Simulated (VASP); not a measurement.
## LiIn2Sn2 (a cell with a defect): single point with PBE

The system is LiIn2Sn2 (a cell with a defect).

```xyz
5
Lattice="-6.6737 3.2803 3.3006 3.3449 0.0044 3.3124 3.3564 3.3264 -0.0070" Properties=species:S:1:pos:R:3 pbc="T T T"
Li    3.5837    3.6546    3.4929
Sn    3.4074   -0.0009    3.3078
Sn    0.0586    3.2774    3.3057
In    1.7685    1.6923    1.7058
In    1.5823    5.0262    5.0625
```

The cell was built by a generator and needn't be a form met in nature.

* Program: VASP 6.6.1
* Task: single point
* Functional: PBE
* Potentials or basis: VASP PAW PBE potentials, release 64 (Li_sv, Sn_d, In_d)
* Cutoff: 520 eV
* k mesh: 2 × 4 × 4
* Occupations: methfessel-paxton, width 0.15 eV
* Spin: no spin polarisation
* Dipole correction: no
* Further INCAR settings: ALGO = Normal; EDIFF = 1e-06; NBANDS = 36

* Largest force: 0.981 eV/Å
* Band gap on the k mesh: none (metal or under the smearing width)

Forces in eV/Å, atoms in the order of the input:
```
Li  -0.181 -0.259  0.082
Sn  -0.345  0.551  0.701
Sn  -0.260  0.203  0.150
In   0.155  0.023 -0.388
In   0.631 -0.518 -0.545
```

Levels at points of the mesh, in eV from the Fermi level:
| k point | band 26 | band 27 | band 28 | band 29 | band 30 | band 31 | band 32 | band 33 |
| --- | --- | --- | --- | --- | --- | --- | --- | --- |
| (0.00, 0.00, 0.00) | -0.20 | 0.55 | 0.70 | 0.92 | 1.08 | 1.13 | 2.39 | 2.62 |
| (0.50, 0.00, 0.00) | -0.05 | 0.25 | 0.28 | 0.33 | 1.19 | 1.36 | 3.07 | 3.25 |
| (0.00, 0.50, 0.00) | -2.42 | -2.10 | -1.26 | -0.82 | 1.57 | 2.01 | 3.82 | 3.99 |
| (0.50, 0.50, 0.00) | -1.74 | -1.70 | -0.39 | 0.02 | 0.71 | 1.27 | 1.33 | 3.14 |
| (0.00, 0.00, 0.50) | -2.41 | -2.12 | -1.24 | -0.78 | 1.57 | 2.06 | 3.73 | 4.01 |
| (0.50, 0.00, 0.50) | -1.77 | -1.68 | -0.38 | 0.06 | 0.74 | 1.25 | 1.37 | 3.17 |
| (0.00, 0.50, 0.50) | -1.74 | -1.63 | -0.35 | 0.07 | 0.67 | 1.37 | 1.43 | 2.94 |
| (0.50, 0.50, 0.50) | -2.50 | -2.02 | -1.34 | -0.75 | 1.55 | 2.05 | 4.01 | 4.10 |

It took 120 s on 1 thread of Intel(R) Xeon(R) Platinum 8259CL CPU @ 2.50GHz (Skylake/Cascade Lake), on a shared host, peak memory 0.32 GiB.

Caveat: the k mesh is coarse (spacing up to 0.41 Å⁻¹), so the values aren't converged.
